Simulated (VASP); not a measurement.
# TlCu2O2 (I4/mmm) in VASP: single point with PBEsol

Aim: the single point of TlCu2O2 with PBEsol.

Everything below comes from runs of VASP 6.6.1. Logs are shortened: lines on timing, memory, paths and dates and some standing lists are left out, and cuts for length are marked.

## (1) The cell of the first run

Symmetry: I4/mmm, No. 139, tetragonal system. The conventional cell has a = 3.937 Å, b = 3.937 Å, c = 10.475 Å, α = 90.00°, β = 90.00°, γ = 90.00°. Within 3.6 Å of Tl (site symmetry 4/mmm) lie 2 O at 2.72 Å and 8 Cu at 3.28 Å. Within 2.6 Å of Cu (site symmetry -4m2) lie 4 O at 1.97 Å. Within 2.6 Å of O (site symmetry 4mm) lie 4 Cu at 1.97 Å.

## (2) Single point, PBEsol, collinear spin, ferromagnetic start

INCAR reads:

```
ALGO = Normal ; EDIFF = 1E-6
ENCUT = 820 ; GGA = PS
GGA_COMPAT = False ; ISIF = 2
ISMEAR = 0 ; ISPIN = 2
LASPH = True ; LCHARG = True
LELF = True ; LMAXMIX = 4
LORBIT = 11 ; LREAL = False
LVHAR = True ; LWAVE = False
MAGMOM = 0 0.25 0.25 0.28 0.28 ; NBANDS = 44
NELM = 200 ; PREC = Accurate
SIGMA = 0.1
```

KPOINTS reads:

```
k-points
0
Gamma
  6 6 6
```

POSCAR reads:

```
TlCu2O2
1.0
   -1.9683046201      1.9683046201      5.2373906661
    1.9683046201     -1.9683046201      5.2373906661
    1.9683046201      1.9683046201     -5.2373906661
Tl Cu O
1 2 2
Direct
    0.0000000000      0.0000000000      0.0000000000
    0.2500000000      0.7500000000      0.5000000000
    0.7500000000      0.2500000000      0.5000000000
    0.7406650930      0.7406650930      0.0000000000
    0.2593349070      0.2593349070      0.0000000000
```

Potentials or basis: VASP PAW PBE potentials, release 64 (Tl_d, Cu_sv_GW, O).

Command:

```bash
> cat potpaw_PBE.64/Tl_d/POTCAR potpaw_PBE.64/Cu_sv_GW/POTCAR potpaw_PBE.64/O/POTCAR > POTCAR
> mpirun -np 1 vasp_std > vasp.out
```

OUTCAR:

```text
EDIFF = 1E-6
   ENCUT = 820
   GGA = PS
   ISIF = 2
   ISMEAR = 0
   ISPIN = 2
   LASPH = True
   LORBIT = 11
   LREAL = False
   NELM = 200
   PREC = Accurate

 ion  position               nearest neighbor table
   1  0.000  0.000  0.000-   4 2.72   5 2.72   2 3.28   3 3.28   3 3.28   2 3.28   2 3.28   3 3.28
                             3 3.28   2 3.28
   2  0.250  0.750  0.500-   5 1.97   4 1.97   5 1.97   4 1.97   1 3.28   1 3.28   1 3.28   1 3.28

   3  0.750  0.250  0.500-   5 1.97   4 1.97   5 1.97   4 1.97   1 3.28   1 3.28   1 3.28   1 3.28

   4  0.741  0.741  0.000-   2 1.97   3 1.97   2 1.97   3 1.97   1 2.72
   5  0.259  0.259  0.000-   2 1.97   3 1.97   2 1.97   3 1.97   1 2.72

  LATTYP: Found a body centered tetragonal cell.
 ALAT       =     3.9366092402
 C/A-ratio  =     2.6608638788

  Lattice vectors:

 A1 = (  -1.9683046201,   1.9683046201,   5.2373906661)
 A2 = (   1.9683046201,  -1.9683046201,   5.2373906661)
 A3 = (   1.9683046201,   1.9683046201,  -5.2373906661)

Analysis of symmetry for initial positions (statically):
=====================================================================
 Subroutine PRICEL returns:
 Original cell was already a primitive cell.

 Routine SETGRP: Setting up the symmetry group for a
 body centered tetragonal supercell.

 Subroutine GETGRP returns: Found 16 space group operations
 (whereof 16 operations were pure point group operations)
 out of a pool of 16 trial point group operations.

The static configuration has the point symmetry D_4h.

Analysis of symmetry for dynamics (positions and initial velocities):
=====================================================================
 Subroutine PRICEL returns:
 Original cell was already a primitive cell.

 Routine SETGRP: Setting up the symmetry group for a
 body centered tetragonal supercell.

 Subroutine GETGRP returns: Found 16 space group operations
 (whereof 16 operations were pure point group operations)
 out of a pool of 16 trial point group operations.

The dynamic configuration has the point symmetry D_4h.

Analysis of structural, dynamic, and magnetic symmetry:
=====================================================================
 Subroutine PRICEL returns:
 Original cell was already a primitive cell.

 Routine SETGRP: Setting up the symmetry group for a
 body centered tetragonal supercell.

 Subroutine GETGRP returns: Found 16 space group operations
 (whereof 16 operations were pure point group operations)
[... 144 lines left out ...]
   NGX = 27   NGY = 27   NGZ = 27

 number of electron      62.9999995 magnetization      -0.0016661

 number of electron      62.9999995 magnetization       0.0002554

 Free energy of the ion-electron system (eV)
  ---------------------------------------------------
  ext. energy  EPLUGINS =         0.00000000
  ---------------------------------------------------
  free energy    TOTEN  =       -23.70383611 eV

  energy without entropy =      -23.69623765  energy(sigma->0) =      -23.70003688

 E-fermi :   4.6245     XC(G=0): -10.5195

 val. band max:        4.6103808837   @ k =   0.3333   0.3333   0.1667
 cond. band min:       4.7201811791   @ k =   0.5000   0.3333  -0.0000
 fundamental gap:      0.1098002953
 Fermi energy:         4.6244637988

 spin component 1

 k-point     1 :       0.0000    0.0000    0.0000
  band No.  band energies     occupation
      1    -107.4222      1.00000
      2    -107.4192      1.00000
      3     -64.9871      1.00000
      4     -64.9871      1.00000
      5     -64.9677      1.00000
      6     -64.9677      1.00000
[... 1093 lines left out ...]
     42      16.6171      0.00000
     43      17.1080      0.00000

 [... further k-points ...]

 spin component 2

 k-point     1 :       0.0000    0.0000    0.0000
  band No.  band energies     occupation
      1    -107.4221      1.00000
      2    -107.4190      1.00000
      3     -64.9870      1.00000
      4     -64.9870      1.00000
      5     -64.9676      1.00000
      6     -64.9676      1.00000
[... 1093 lines left out ...]
     42      16.6172      0.00000
     43      17.1007      0.00000

 [... further k-points ...]

 [bands above 43 left out]

------------------------ aborting loop because EDIFF is reached ----------------------------------------

  FORCE on cell =-STRESS in cart. coord.  units (eV):
  Direction    XX          YY          ZZ          XY          YZ          ZX
  --------------------------------------------------------------------------------------
  -------------------------------------------------------------------------------------
  Total       -0.2482895     -0.2482895     -0.1752446      0.0000000     -0.0000000      0.0000000
  in kB       -4.9012780     -4.9012780     -3.4593600      0.0000000     -0.0000000      0.0000000
  external PRESSURE =      -4.4206386 kB  Pullay stress =       0.0000000 kB

 VOLUME and BASIS-vectors are now :
 -----------------------------------------------------------------------------
  energy-cutoff  :      820.00
  volume of cell :       81.16
      direct lattice vectors                 reciprocal lattice vectors
    -1.968304620  1.968304620  5.237390666     0.000000000  0.254025721  0.095467387
     1.968304620 -1.968304620  5.237390666     0.254025721  0.000000000  0.095467387
     1.968304620  1.968304620 -5.237390666     0.254025721  0.254025721  0.000000000

 POSITION                                       TOTAL-FORCE (eV/Angst)
 -----------------------------------------------------------------------------------
      0.00000      0.00000      0.00000        -0.000000     -0.000000     -0.000000
      1.96830     -0.00000      2.61870        -0.000000     -0.000000     -0.000000
     -0.00000      1.96830      2.61870        -0.000000     -0.000000     -0.000000
      0.00000      0.00000      7.75830         0.000000      0.000000      0.000574
      0.00000      0.00000      2.71648        -0.000000     -0.000000     -0.000574
 -----------------------------------------------------------------------------------
    total drift:                               -0.000000     -0.000000      0.000000

  FREE ENERGIE OF THE ION-ELECTRON SYSTEM (eV)
  ---------------------------------------------------
  free  energy   TOTEN  =       -23.7038361059 eV

  energy  without entropy=      -23.6962376473  energy(sigma->0) =      -23.70003688

 total charge

# of ion       s       p       d       f       tot
--------------------------------------------------
    1        1.245   0.218   9.664   0.000  11.127
    2        2.238   6.348   8.908   0.012  17.506
    3        2.238   6.348   8.908   0.012  17.506
    4        1.566   3.371   0.000   0.000   4.937
    5        1.566   3.371   0.000   0.000   4.937
--------------------------------------------------
tot          8.852  19.655  27.481   0.024  56.012

 magnetization (x)

# of ion       s       p       d       f       tot
--------------------------------------------------
    1        0.000  -0.000  -0.000   0.000  -0.000
    2        0.000   0.000   0.000  -0.000   0.000
    3        0.000   0.000   0.000  -0.000   0.000
    4        0.000   0.000   0.000   0.000   0.000
    5        0.000   0.000   0.000   0.000   0.000
--------------------------------------------------
tot          0.000   0.000   0.000  -0.000   0.000
```

stdout:

```text
POSCAR found type information on POSCAR TlCuO
 POSCAR found :  3 types and       5 ions
 scaLAPACK will be used
 -----------------------------------------------------------------------------
|                                                                             |
|                                                                             |
|     You enforced a specific xc type in the INCAR file but a different       |
|     I HOPE YOU KNOW WHAT YOU ARE DOING!                                     |
|                                                                             |
 -----------------------------------------------------------------------------

 LDA part: xc-table for (Slater+PW92), standard interpolation
 POSCAR, INCAR and KPOINTS ok, starting setup
 FFT: planning ... GRIDC
 FFT: planning ... GRID_SOFT
 FFT: planning ... GRID
 WAVECAR not read
 entering main loop
```

It took 14 min on 1 thread of Intel Xeon Platinum 8488C (Sapphire Rapids), shared host; peak memory 0.77 GiB.

Results:

| Item | Value |
| --- | --- |
| Free energy | -23.7038 eV |
| Pressure | -0.4 GPa |
| Net moment | 0.00 μB per cell |
| Valence electrons inside the program's atomic spheres | Tl 11.13; Cu 17.51; O 4.94 |

Stress tensor (GPa, compression positive):
```
-0.49  0.00  0.00
 0.00 -0.49  0.00
 0.00  0.00 -0.35
```

Caveat: the PAW data sets were made with another functional, which shifts forces and pressure a little; spin-orbit coupling is left out, which moves the levels of the heavy elements. With open d or f shells a metallic result of PBEsol can be an artefact of self-interaction; +U or a hybrid may open a gap.
